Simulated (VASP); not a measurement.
OSZICAR of a VASP run on CuZn (CsCl type):

### OSZICAR
```
       N       E                     dE             d eps       ncg     rms          rms(c)
DAV:   1     0.102817979856E+03    0.10282E+03   -0.11401E+04  2720   0.263E+03
DAV:   2    -0.430607096950E+01   -0.10712E+03   -0.10464E+03  2548   0.329E+02
DAV:   3    -0.704324524327E+01   -0.27372E+01   -0.27306E+01  3059   0.702E+01
DAV:   4    -0.706053134374E+01   -0.17286E-01   -0.17285E-01  2954   0.486E+00
DAV:   5    -0.706073612606E+01   -0.20478E-03   -0.20478E-03  3256   0.554E-01    0.127E+01
DAV:   6    -0.638731338425E+01    0.67342E+00   -0.17433E+01  2705   0.125E+02    0.551E+00
DAV:   7    -0.560227111868E+01    0.78504E+00   -0.40544E+00  2816   0.127E+02    0.371E+00
DAV:   8    -0.558604048158E+01    0.16231E-01   -0.17669E-01  2705   0.694E+00    0.185E+00
DAV:   9    -0.557208816798E+01    0.13952E-01   -0.17723E-02  3276   0.359E+00    0.125E-01
DAV:  10    -0.557207276883E+01    0.15399E-04   -0.10283E-03  3939   0.569E-01    0.278E-02
DAV:  11    -0.557207523824E+01   -0.24694E-05   -0.43817E-05  3664   0.265E-01    0.893E-03
DAV:  12    -0.557207426545E+01    0.97280E-06   -0.41526E-06  2752   0.622E-02
   1 F= 0.10672608E+00 E0= 0.10653086E+00  d E =0.106726E+00
```

Task: Which electronic solver shows in the log?

Result: It is blocked Davidson (ALGO = Normal, or the opening steps of other solvers). The INCAR had ALGO = Normal.

Task: Can the final energy be trusted as converged?

Result: Self-consistency was reached. It stopped with EDIFF = 1E-6, NELM = 100, NSW = 40 and EDIFFG = -0.02 after 1 ionic step (PBEsol GGA, plane waves, VASP's PBE PAW potentials (set 64)).

The compound is CuZn in the CsCl type structure. The run is a relaxation under an external pressure of 45 GPa (PSTRESS = 450), so F in the last line is an enthalpy that includes the PV term; the energy itself is in the last DAV line. The electron count is odd and the run is not spin-polarised, which forces a metal.
